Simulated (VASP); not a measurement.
# BiSb (rocksalt type) (Fm-3m) in VASP: single point with PBE

Aim: the single point of BiSb (rocksalt type) with PBE.

Program: VASP 6.6.1. These are calculated values, not measurements. Logs are shortened: lines on timing, memory, paths and dates and some standing lists are left out, and cuts for length are marked.

## Step 1: The cell of the first run

It takes space group Fm-3m (No. 225, cubic). Conventional cell: a = 5.624 Å, b = 5.624 Å, c = 5.624 Å, α = 90.00°, β = 90.00°, γ = 90.00°. Within 3.7 Å of Bi (site symmetry m-3m) lie 6 Sb at 2.81 Å. Sb (site symmetry m-3m) has 6 Bi at 2.81 Å within 3.7 Å.

## Step 2: Single point, PBE (22.24 Å³/atom)

Input file POSCAR:

```
BiSb
1.0
    0.0000000000      2.8120039744      2.8120039744
    2.8120039744      0.0000000000      2.8120039744
    2.8120039744      2.8120039744      0.0000000000
Bi Sb
1 1
Direct
    0.0000000000      0.0000000000      0.0000000000
    0.5000000000      0.5000000000      0.5000000000
```

Input file INCAR.step1:

```
SYSTEM = BiSb
ALGO = Normal ; EDIFF = 1E-6
ENCUT = 400 ; GGA = PE
GGA_COMPAT = .FALSE. ; ISIF = 2
ISMEAR = -1 ; LASPH = .TRUE.
LCHARG = .TRUE. ; LORBIT = 11
LREAL = .FALSE. ; LWAVE = .FALSE.
NBANDS = 17 ; NEDOS = 2001
NELM = 120 ; PREC = Accurate
SIGMA = 0.1
```

Input file KPOINTS.step1:

```
k-points
0
G
  11 11 11
  0 0 0
```

Input file INCAR.step2:

```
SYSTEM = BiSb
ALGO = Normal ; EDIFF = 1E-6
ENCUT = 400 ; GGA = PE
GGA_COMPAT = .FALSE. ; ICHARG = 11
ISIF = 2 ; ISMEAR = -5
LASPH = .TRUE. ; LCHARG = .FALSE.
LORBIT = 11 ; LREAL = .FALSE.
LWAVE = .FALSE. ; NBANDS = 17
NEDOS = 1001 ; NELM = 120
PREC = Accurate ; SIGMA = 0.1
```

Input file KPOINTS.step2:

```
k-points
0
G
  17 17 17
  0 0 0
```

Potentials or basis: VASP PAW PBE potentials, release 64 (Bi_d, Sb).

Run with:

```
cat potpaw_PBE.64/Bi_d/POTCAR potpaw_PBE.64/Sb/POTCAR > POTCAR
cp INCAR.step1 INCAR
cp KPOINTS.step1 KPOINTS
mpirun -np 1 vasp_std > vasp.out
cp INCAR.step2 INCAR
cp KPOINTS.step2 KPOINTS
mpirun -np 1 vasp_std > vasp.out
```

OUTCAR:

```text
SYSTEM = BiSb
   EDIFF = 1E-6
   ENCUT = 400
   GGA = PE
   ICHARG = 11
   ISIF = 2
   ISMEAR = -5
   LASPH = .TRUE.
   LORBIT = 11
   LREAL = .FALSE.
   NELM = 120
   PREC = Accurate

 ion  position               nearest neighbor table
   1  0.000  0.000  0.000-   2 2.81   2 2.81   2 2.81   2 2.81   2 2.81   2 2.81
   2  0.500  0.500  0.500-   1 2.81   1 2.81   1 2.81   1 2.81   1 2.81   1 2.81

  LATTYP: Found a face centered cubic cell.
 ALAT       =     5.6240079488

  Lattice vectors:

 A1 = (   0.0000000000,   2.8120039744,   2.8120039744)
 A2 = (   2.8120039744,   0.0000000000,   2.8120039744)
 A3 = (   2.8120039744,   2.8120039744,   0.0000000000)

Analysis of symmetry for initial positions (statically):
=====================================================================
 Subroutine PRICEL returns:
 Original cell was already a primitive cell.

 Routine SETGRP: Setting up the symmetry group for a
 face centered cubic supercell.

 Subroutine GETGRP returns: Found 48 space group operations
 (whereof 48 operations were pure point group operations)
 out of a pool of 48 trial point group operations.

The static configuration has the point symmetry O_h .

Analysis of symmetry for dynamics (positions and initial velocities):
=====================================================================
 Subroutine PRICEL returns:
 Original cell was already a primitive cell.

 Routine SETGRP: Setting up the symmetry group for a
 face centered cubic supercell.

 Subroutine GETGRP returns: Found 48 space group operations
 (whereof 48 operations were pure point group operations)
 out of a pool of 48 trial point group operations.

The dynamic configuration has the point symmetry O_h .

 Subroutine INISYM returns: Found 48 space group operations
 (whereof 48 operations are pure point group operations),
 and found     1 'primitive' translations

----------------------------------------------------------------------------------------

                                     Primitive cell

  volume of cell :      44.4711

  direct lattice vectors                    reciprocal lattice vectors
     0.000000000  2.812003974  2.812003974    -0.177809137  0.177809137  0.177809137
     2.812003974  0.000000000  2.812003974     0.177809137 -0.177809137  0.177809137
     2.812003974  2.812003974  0.000000000     0.177809137  0.177809137 -0.177809137

  length of vectors
     3.976774158  3.976774158  3.976774158     0.307974459  0.307974459  0.307974459

  position of ions in fractional coordinates (direct lattice)
     0.000000000  0.000000000  0.000000000
     0.500000000  0.500000000  0.500000000

  ion indices of the primitive-cell ions
   primitive index   ion index
                 1           1
                 2           2

----------------------------------------------------------------------------------------

 KPOINTS: k-points

Automatic generation of k-mesh.
 Grid dimensions read from file:
 generate k-points for:   17   17   17

 Generating k-lattice:

  Cartesian coordinates                     Fractional coordinates (reciprocal lattice)
    -0.010459361  0.010459361  0.010459361     0.058823529  0.000000000  0.000000000
     0.010459361 -0.010459361  0.010459361     0.000000000  0.058823529  0.000000000
     0.010459361  0.010459361 -0.010459361     0.000000000  0.000000000  0.058823529

  Length of vectors
     0.018116145  0.018116145  0.018116145

  Shift w.r.t. Gamma in fractional coordinates (k-lattice)
     0.000000000  0.000000000  0.000000000

 TETIRR: Found    693 inequivalent tetrahedra from    29478

 Subroutine IBZKPT returns following result:
 ===========================================

 Found    165 irreducible k-points:

 Following reciprocal coordinates:
            Coordinates               Weight
  0.000000  0.000000  0.000000      1.000000
  0.058824  0.000000  0.000000      8.000000
  0.117647  0.000000  0.000000      8.000000
  0.176471  0.000000  0.000000      8.000000
  0.235294  0.000000  0.000000      8.000000
  0.294118  0.000000  0.000000      8.000000
[... 16 lines left out ...]
 -0.176471  0.058824  0.000000     24.000000
 -0.117647  0.058824  0.000000     24.000000
 [... further k-points ...]
   k-points           NKPTS =    165   k-points in BZ     NKDIM =    165   number of bands    NBANDS=     17
   number of dos      NEDOS =   1001   number of ions     NIONS =      2
   total plane-waves  NPLWV =  21952
   dimension x,y,z NGX =    28 NGY =   28 NGZ =   28
   dimension x,y,z NGXF=    56 NGYF=   56 NGZF=   56
   ions per type =               1   1
   NGX,Y,Z   is equivalent  to a cutoff of  11.71, 11.71, 11.71 a.u.
   NGXF,Y,Z  is equivalent  to a cutoff of  23.41, 23.41, 23.41 a.u.
 SYSTEM =  BiSb
   PREC   = accura    normal or accurate (medium, high low for compatibility)
   ISTART =      0    job   : 0-new  1-cont  2-samecut
   ICHARG =     11    charge: 1-file 2-atom 10-const
   ISPIN  =      1    spin polarized calculation?
   LNONCOLLINEAR =      F non collinear calculations
   LSORBIT =      F    spin-orbit coupling
   LASPH  =      T    aspherical Exc in radial PAW
   ENCUT  =  400.0 eV  29.40 Ry    5.42 a.u.   6.49  6.49  6.49*2*pi/ulx,y,z
   NELM   =    120;   NELMIN=  2; NELMDL=  0     # of ELM steps
   EDIFF  = 0.1E-05   stopping-criterion for ELM
   LREAL  =      F    real-space projection
   EDIFFG = 0.1E-04   stopping-criterion for IOM
   NSW    =      0    number of steps for IOM
   IBRION =     -1    ionic relax: 0-MD 1-quasi-New 2-CG
   NFREE  =      0    steps in history (QN), initial steepest desc. (CG)
   ISIF   =      2    stress and relaxation
   ISYM   =      2    0-nonsym 1-usesym 2-fastsym
   POTIM  = 0.5000    time-step for ionic-motion
   TEBEG  =    0.0;   TEEND  =   0.0 temperature during run
   PSTRESS=    0.0 pullay stress
   NELECT =      20.0000    total number of electrons
   NUPDOWN=      -1.0000    fix difference up-down
   EMIN   =  10.00;   EMAX   =-10.00  energy-range for DOS
   EFERMI =   0.00;   METHOD = LEGACY
   ISMEAR =    -5;   SIGMA  =   0.10  broadening in eV -4-tet -1-fermi 0-gaus
   EFERMI_NEDOS =   21; number of points for ismear=-14 and -15
   IALGO  =     38    algorithm
   IMIX   =      4    mixing-type and parameters
     AMIX     =   0.40;   BMIX     =  1.00
     AMIX_MAG =   1.60;   BMIX_MAG =  1.00
  volume/ion in A,a.u.               =      22.24       150.05
  Fermi-wavevector in a.u.,A,eV,Ry     =   1.254273  2.370233 21.404712  1.573202
  Thomas-Fermi vector in A             =   2.388086
   LORBIT       =     11    0 simple, 1 ext, 2 COOP (PROOUT), +10 PAW based schemes
   GGA     = PE    functional components
   LHFCALC =     F    Hartree Fock is set to
   AEXX    =    0.0000 exact exchange contribution
   IVDW    =     0    specifies the selected vdW correction
   LEPSILON=     F    determine dielectric tensor
   LRPA    =     F    only Hartree local field effects (RPA)
 non-spin polarized calculation
 Fermi weights with tetrahedron method with Bloechl corrections
  energy-cutoff  :      400.00
  volume of cell :       44.47
 maximum number of plane-waves:       869
 NGX is ok and might be reduce to    28

 number of electron      19.9999989 magnetization

 Free energy of the ion-electron system (eV)
  ---------------------------------------------------
  ext. energy  EPLUGINS =         0.00000000
  ---------------------------------------------------
  free energy    TOTEN  =        -5.77661672 eV

  energy without entropy =       -5.77661672  energy(sigma->0) =       -5.77661672

 E-fermi :  12.2959     XC(G=0): -11.3990

 val. band max:       12.3807810278   @ k =  -0.2353   0.0588   0.0000
 cond. band min:      12.0997256370   @ k =  -0.4706   0.1176   0.0588
 fundamental gap:     -0.2810553908
 Fermi energy:        12.2958575175

 k-point     1 :       0.0000    0.0000    0.0000
  band No.  band energies     occupation
      1     -11.3366      2.00000
      2     -11.3366      2.00000
      3     -11.2924      2.00000
      4     -11.2924      2.00000
      5     -11.2924      2.00000
      6      -3.9115      2.00000
[... 9 lines left out ...]
     16      17.0380      0.00000
     17      17.5492      0.00000

 k-point     2 :       0.0588    0.0000    0.0000
  band No.  band energies     occupation
      1     -11.3377      2.00000
      2     -11.3377      2.00000
      3     -11.2922      2.00000
      4     -11.2914      2.00000
      5     -11.2914      2.00000
      6      -3.8606      2.00000
[... 9 lines left out ...]
     16      17.1255      0.00000
     17      18.2510      0.00000

 k-point     3 :       0.1176    0.0000    0.0000
  band No.  band energies     occupation
      1     -11.3411      2.00000
      2     -11.3411      2.00000
      3     -11.2919      2.00000
      4     -11.2883      2.00000
      5     -11.2883      2.00000
      6      -3.7080      2.00000
[... 9 lines left out ...]
     16      17.3757      0.00000
     17      19.3991      0.00000

 k-point     4 :       0.1765    0.0000    0.0000
  band No.  band energies     occupation
      1     -11.3467      2.00000
      2     -11.3467      2.00000
      3     -11.2916      2.00000
      4     -11.2833      2.00000
      5     -11.2833      2.00000
      6      -3.4541      2.00000
[... 9 lines left out ...]
     16      17.7780      0.00000
     17      20.7695      0.00000
[... 343 lines left out ...]
      1     -11.3611      2.00000
      2     -11.3526      2.00000
      3     -11.2910      2.00000
      4     -11.2760      2.00000
      5     -11.2720      2.00000
      6      -2.9159      2.00000
[... 9 lines left out ...]
     16      19.4207      0.00000
     17      22.9130      0.00000

 k-point    23 :      -0.1765    0.0588    0.0000
  band No.  band energies     occupation
      1     -11.3539      2.00000
      2     -11.3454      2.00000
      3     -11.2917      2.00000
      4     -11.2823      2.00000
      5     -11.2785      2.00000
      6      -3.3021      2.00000
[... 9 lines left out ...]
     16      18.7005      0.00000
     17      21.3634      0.00000

 k-point    24 :      -0.1176    0.0588    0.0000
  band No.  band energies     occupation
      1     -11.3471      2.00000
      2     -11.3401      2.00000
      3     -11.2923      2.00000
      4     -11.2872      2.00000
      5     -11.2843      2.00000
      6      -3.5893      2.00000
[... 9 lines left out ...]
     16      18.0837      0.00000
     17      19.9847      0.00000

 [... further k-points ...]

------------------------ aborting loop because EDIFF is reached ----------------------------------------

  FORCE on cell =-STRESS in cart. coord.  units (eV):
  Direction    XX          YY          ZZ          XY          YZ          ZX
  --------------------------------------------------------------------------------------
  -------------------------------------------------------------------------------------
  Total       13.0552285     13.0552285     13.0552285      0.0000000      0.0000000     -0.0000000
  in kB      470.3458046    470.3458046    470.3458046      0.0000000      0.0000000     -0.0000000
  external PRESSURE =     470.3458046 kB  Pullay stress =       0.0000000 kB

 VOLUME and BASIS-vectors are now :
 -----------------------------------------------------------------------------
  energy-cutoff  :      400.00
  volume of cell :       44.47
      direct lattice vectors                 reciprocal lattice vectors
     0.000000000  2.812003974  2.812003974    -0.177809137  0.177809137  0.177809137
     2.812003974  0.000000000  2.812003974     0.177809137 -0.177809137  0.177809137
     2.812003974  2.812003974  0.000000000     0.177809137  0.177809137 -0.177809137

 POSITION                                       TOTAL-FORCE (eV/Angst)
 -----------------------------------------------------------------------------------
      0.00000      0.00000      0.00000        -0.000000     -0.000000      0.000000
      2.81200      2.81200      2.81200         0.000000      0.000000     -0.000000
 -----------------------------------------------------------------------------------
    total drift:                               -0.000000      0.000000      0.000000

  FREE ENERGIE OF THE ION-ELECTRON SYSTEM (eV)
  ---------------------------------------------------
  free  energy   TOTEN  =        -5.7766167217 eV

  energy  without entropy=       -5.7766167217  energy(sigma->0) =       -5.77661672

 total charge

# of ion       s       p       d       tot
------------------------------------------
    1        1.537   1.583  10.011  13.131
    2        1.197   1.391   0.073   2.661
--------------------------------------------------
tot          2.734   2.974  10.084  15.792
```

Run time: 2.2 min. Hardware: 1 thread of Intel Xeon (Emerald Rapids), shared host; peak memory 0.22 GiB.

Results:

```yaml
Valence_electrons_inside_the_program's_atomic_spheres: Bi 13.13; Sb 2.66
```

Levels at points of the mesh, in eV from the Fermi level:
| k point | band 7 | band 8 | band 9 | band 10 | band 11 | band 12 | band 13 | band 14 |
| --- | --- | --- | --- | --- | --- | --- | --- | --- |
| (0.00, 0.00, 0.00) | -3.66 | -2.37 | -2.37 | -2.37 | 3.97 | 3.97 | 3.97 | 4.74 |

Caveat: spin-orbit coupling is left out, which moves the levels of the heavy elements.
